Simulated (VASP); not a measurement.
All values below come from PBE GGA with D3 dispersion (Becke-Johnson damping), VASP's PBE PAW potentials (set 64) (plane waves; VASP 6.6.1).

VASP ran on this input.

**INCAR**
```
SYSTEM = Bi
PREC = Accurate
ENCUT = 520
EDIFF = 1E-7
NELM = 100
ALGO = Normal
LREAL = .FALSE.
LASPH = .TRUE.
ISMEAR = 0
SIGMA = 0.05
GGA = PE
IVDW = 12
LMAXMIX = 4
LWAVE = .FALSE.
LCHARG = .FALSE.
LORBIT = 11
ICHARG = 11
```

**POSCAR**
```
Bi
1
    4.0953317949    -2.2666784802    -0.0183566283
    4.0953317949     2.2666784802    -0.0183566283
    2.8574732749     0.0000000000     3.7073922516
Bi
2
Direct
  0.2369753745   0.2369753745   0.2369753745
  0.7630246255   0.7630246255   0.7630246255
```

File KPOINTS:
```
k-points along high-symmetry lines
12
Line-mode
Reciprocal
  0.000000   0.000000   0.000000 ! GAMMA
 -0.500000  -0.500000  -0.500000 ! T

 -0.500000  -0.500000  -0.500000 ! T
 -0.240257  -0.759743  -0.500000 ! H_2

  0.240257  -0.500000  -0.240257 ! H_0
 -0.000000  -0.500000   0.000000 ! L

 -0.000000  -0.500000   0.000000 ! L
  0.000000   0.000000   0.000000 ! GAMMA

  0.000000   0.000000   0.000000 ! GAMMA
  0.370129  -0.370129   0.000000 ! S_0

 -0.000000  -0.629871  -0.370129 ! S_2
  0.000000  -0.500000  -0.500000 ! F

  0.000000  -0.500000  -0.500000 ! F
  0.000000   0.000000   0.000000 ! GAMMA
```

POTCAR, in this order: Bi_d (PBE.64 set). Program: vasp_std. Read from the step before: CHGCAR.

The run wrote:

### OSZICAR
```
       N       E                     dE             d eps       ncg     rms          rms(c)
DAV:   1     0.297872983049E+03    0.29787E+03   -0.16804E+04  3192   0.191E+03
DAV:   2     0.188628673487E+02   -0.27901E+03   -0.27440E+03  3198   0.458E+02
DAV:   3    -0.505745353197E+01   -0.23920E+02   -0.23196E+02  3720   0.155E+02
DAV:   4    -0.590455703889E+01   -0.84710E+00   -0.84237E+00  3704   0.316E+01
DAV:   5    -0.594489380521E+01   -0.40337E-01   -0.40331E-01  4428   0.626E+00
DAV:   6    -0.594576352062E+01   -0.86972E-03   -0.86970E-03  4311   0.792E-01
DAV:   7    -0.594578519748E+01   -0.21677E-04   -0.21676E-04  4474   0.112E-01
DAV:   8    -0.594578552184E+01   -0.32437E-06   -0.32537E-06  4333   0.153E-02
DAV:   9    -0.594578552794E+01   -0.60963E-08   -0.54943E-08  2370   0.231E-03
   1 F= -.68705985E+01 E0= -.68693978E+01  d E =-.240136E-02
```

### OUTCAR
```
 val. band max:        6.4756851710   @ k =  -0.3583  -0.6417  -0.5000

 cond. band min:       6.5087903041   @ k =  -0.4528  -0.5472  -0.5000



 k-point     1 :       0.0000    0.0000    0.0000
  band No.  band energies     occupation
      1     -16.4039      2.00000
      2     -16.4039      2.00000
      3     -16.2501      2.00000
      4     -16.2501      2.00000
      5     -16.2399      2.00000
      6     -16.0622      2.00000
      7     -16.0540      2.00000
      8     -16.0540      2.00000
      9     -15.9262      2.00000
     10     -15.9262      2.00000
     11      -6.6185      2.00000
     12      -0.8636      2.00000
     13       5.0496      2.00000
     14       5.2971      2.00000
     15       5.2971      2.00000
     16       9.2859      0.00000
     17       9.5912      0.00000
     18       9.5912      0.00000
     19      12.0732      0.00000

 k-point     2 :      -0.0455   -0.0455   -0.0455
  band No.  band energies     occupation
      1     -16.4021      2.00000
      2     -16.4021      2.00000
      3     -16.2493      2.00000
      4     -16.2493      2.00000
      5     -16.2392      2.00000
      6     -16.0628      2.00000
      7     -16.0547      2.00000
      8     -16.0547      2.00000
      9     -15.9282      2.00000
     10     -15.9282      2.00000
     11      -6.6014      2.00000
     12      -0.9141      2.00000
     13       5.0708      2.00000
     14       5.3039      2.00000
     15       5.3039      2.00000
     16       9.2173      0.00000
     17       9.5276      0.00000
     18       9.5276      0.00000
     19      11.9079      0.00000

 k-point     3 :      -0.0909   -0.0909   -0.0909
  band No.  band energies     occupation
      1     -16.3970      2.00000
      2     -16.3970      2.00000
      3     -16.2470      2.00000
      4     -16.2470      2.00000
      5     -16.2369      2.00000
      6     -16.0649      2.00000
      7     -16.0565      2.00000
      8     -16.0565      2.00000
...
```

The density is held fixed in this step, so its total energy and stress have no physical meaning. Unless said otherwise, spin-orbit coupling is left out, though it shifts the bands of the heavy elements here.

The crystal is elemental Bi in the A7 structure. It was relaxed first. At this level it comes out metallic along the path, so the "val. band max" and "cond. band min" lines don't mark the edges of a true gap.
